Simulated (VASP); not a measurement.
Method: LDA (Ceperley-Alder, Perdew-Zunger), VASP's LDA PAW potentials (set 64) (plane waves; VASP).

The input files of a VASP run:

### INCAR
```
SYSTEM  =  WSi2
PREC  =  Accurate; ENCUT  =  500; LREAL  =  F
LASPH  =  T
EDIFF  =  1E-6; NELM  =  100; ALGO  =  Normal
LMAXMIX  =  6
ISMEAR  =  1; SIGMA  =  0.1
IBRION  =  2; NSW  =  40; ISIF  =  3
EDIFFG  =  -0.02; PSTRESS  =  50
LWAVE  =  F; LCHARG  =  F
```

KPOINTS:
```
Automatic mesh
0
Gamma
13 13 13
0 0 0
```

### POSCAR
```
WSi2
1
   -1.5825828755     1.5825828755     3.8694156335
    1.5825828755    -1.5825828755     3.8694156335
    1.5825828755     1.5825828755    -3.8694156335
Si W
2 1
Direct
  0.6656854887   0.6656854887   0.0000000000
  0.3343145113   0.3343145113   0.0000000000
  1.0000000000   1.0000000000   1.0000000000
```

POTCAR, in this order: Si W_sv (LDA.64 set). Program: vasp_std.

Unless said otherwise, spin-orbit coupling is left out, though it shifts the bands of the heavy elements here.

Q: What does the run give for the energy per atom (σ→0) and band gap (on the k-mesh)?

A: 
- energy per atom (σ→0) = -9.115 eV/atom
- band gap (on the k-mesh) = none (metal, semimetal or under 0.01 eV)

### OSZICAR
```
...
DAV:   6    -0.274644131238E+02    0.71414E+00   -0.37059E+00  7098   0.147E+01    0.101E+01
DAV:   7    -0.273672630170E+02    0.97150E-01   -0.23645E-01  6643   0.303E+00    0.465E+00
DAV:   8    -0.273447782029E+02    0.22485E-01   -0.39715E-02  7609   0.167E+00    0.280E-01
DAV:   9    -0.273442291710E+02    0.54903E-03   -0.11656E-03  7084   0.280E-01    0.157E-01
DAV:  10    -0.273440855134E+02    0.14366E-03   -0.28584E-04  7189   0.175E-01    0.373E-02
DAV:  11    -0.273440811999E+02    0.43135E-05   -0.28188E-05  7392   0.439E-02    0.162E-02
DAV:  12    -0.273440810895E+02    0.11038E-06   -0.10675E-06  4585   0.777E-03
   1 F= -.26134325E+02 E0= -.26134283E+02  d E =-.261343E+02
```

The compound is WSi2 in the MoSi2 type structure. It was relaxed first under an external pressure of 5 GPa. With PSTRESS set, F and E0 in the last line of OSZICAR include the pV term, while the energy per atom above leaves it out.
